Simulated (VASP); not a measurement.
These are vdW-DF-cx, VASP's PBE PAW potentials (set 64) (plane waves; VASP) values and carry that method's errors.

VASP ran on this input.

POSCAR:
```
Sn
1
   -2.9207736205     2.9207736205     1.5881614766
    2.9207736205    -2.9207736205     1.5881614766
    2.9207736205     2.9207736205    -1.5881614766
Sn
2
Direct
  0.2500000000   0.7500000000   0.5000000000
  0.0000000000   0.0000000000   0.0000000000
```

File KPOINTS:
```
k-points along high-symmetry lines
11
Line-mode
Reciprocal
  0.000000   0.000000   0.000000 ! GAMMA
 -0.000000   0.000000   0.500000 ! X

 -0.000000   0.000000   0.500000 ! X
 -0.500000   0.500000   0.500000 ! M

 -0.500000   0.500000   0.500000 ! M
  0.000000   0.000000   0.000000 ! GAMMA

  0.000000   0.000000   0.000000 ! GAMMA
  0.324380   0.324380  -0.324380 ! Z

 -0.324380   0.675620   0.324380 ! Z_0
 -0.500000   0.500000   0.500000 ! M

 -0.000000   0.000000   0.500000 ! X
  0.250000   0.250000   0.250000 ! P

  0.250000   0.250000   0.250000 ! P
  0.000000   0.500000  -0.000000 ! N

  0.000000   0.500000  -0.000000 ! N
  0.000000   0.000000   0.000000 ! GAMMA
```

### INCAR
```
SYSTEM = Sn
PREC = Accurate; ENCUT = 520; LREAL = .FALSE.
LASPH = .TRUE.; ICHARG = 11
EDIFF = 1E-7; NELM = 100; ALGO = Normal
LMAXMIX = 4
ISMEAR = 0; SIGMA = 0.05
GGA = CX; LUSE_VDW = .TRUE.; AGGAC = 0.0
LWAVE = .FALSE.; LCHARG = .FALSE.; LORBIT = 11
```

POTCAR, in this order: Sn_d (PBE.64 set). Program: vasp_std. Read from the step before: CHGCAR.

What VASP printed:

**OSZICAR**
```
       N       E                     dE             d eps       ncg     rms          rms(c)
DAV:   1     0.207209475426E+03    0.20721E+03   -0.15147E+04  3190   0.244E+03
DAV:   2     0.146278186674E+02   -0.19258E+03   -0.19032E+03  3180   0.453E+02
DAV:   3    -0.304226984743E+01   -0.17670E+02   -0.17476E+02  3724   0.140E+02
DAV:   4    -0.356067513356E+01   -0.51841E+00   -0.51692E+00  3676   0.257E+01
DAV:   5    -0.357971912235E+01   -0.19044E-01   -0.19043E-01  4328   0.451E+00
DAV:   6    -0.358015286446E+01   -0.43374E-03   -0.43374E-03  3790   0.567E-01
DAV:   7    -0.358017567965E+01   -0.22815E-04   -0.22816E-04  4462   0.110E-01
DAV:   8    -0.358017635245E+01   -0.67280E-06   -0.67217E-06  3894   0.151E-02
DAV:   9    -0.358017637477E+01   -0.22318E-07   -0.22118E-07  2568   0.245E-03
   1 F= -.35801764E+01 E0= -.35798101E+01  d E =-.732644E-03
```

File OUTCAR:
```
 val. band max:        7.9648514182   @ k =   0.0000   0.0000   0.4500

 cond. band min:       8.0031646775   @ k =   0.1622   0.1622  -0.1622



 k-point     1 :       0.0000    0.0000    0.0000
  band No.  band energies     occupation
      1     -13.7130      2.00000
      2     -13.6319      2.00000
      3     -13.5859      2.00000
      4     -13.5771      2.00000
      5     -13.4228      2.00000
      6     -13.4228      2.00000
      7     -13.4122      2.00000
      8     -13.4122      2.00000
      9     -13.3228      2.00000
     10     -13.2133      2.00000
     11      -3.3043      2.00000
     12       4.1448      2.00000
     13       5.8658      2.00000
     14       5.8658      2.00000
     15      10.8900      0.00000
     16      14.0270      0.00000
     17      14.0270      0.00000
     18      14.6959      0.00000

 k-point     2 :       0.0000    0.0000    0.0500
  band No.  band energies     occupation
      1     -13.7109      2.00000
      2     -13.6323      2.00000
      3     -13.5841      2.00000
      4     -13.5785      2.00000
      5     -13.4238      2.00000
      6     -13.4216      2.00000
      7     -13.4116      2.00000
      8     -13.4114      2.00000
      9     -13.3241      2.00000
     10     -13.2154      2.00000
     11      -3.2819      2.00000
     12       3.9246      2.00000
     13       5.8926      2.00000
     14       6.0429      2.00000
     15      10.9948      0.00000
     16      13.7729      0.00000
     17      13.8927      0.00000
     18      14.7456      0.00000

 k-point     3 :       0.0000    0.0000    0.1000
  band No.  band energies     occupation
      1     -13.7047      2.00000
      2     -13.6334      2.00000
      3     -13.5824      2.00000
      4     -13.5787      2.00000
      5     -13.4268      2.00000
      6     -13.4183      2.00000
      7     -13.4100      2.00000
      8     -13.4091      2.00000
      9     -13.3278      2.00000
     10     -13.2219      2.00000
...
```

The density is held fixed in this step, so its total energy and stress have no physical meaning. Unless said otherwise, spin-orbit coupling is left out, though it shifts the bands of the heavy elements here.

The solid is Sn in the beta structure. It was relaxed first. It is a metal in this calculation: bands cross the Fermi level, so the "val. band max" and "cond. band min" lines only give the levels just below and above it among the sampled k-points, not the edges of a gap.
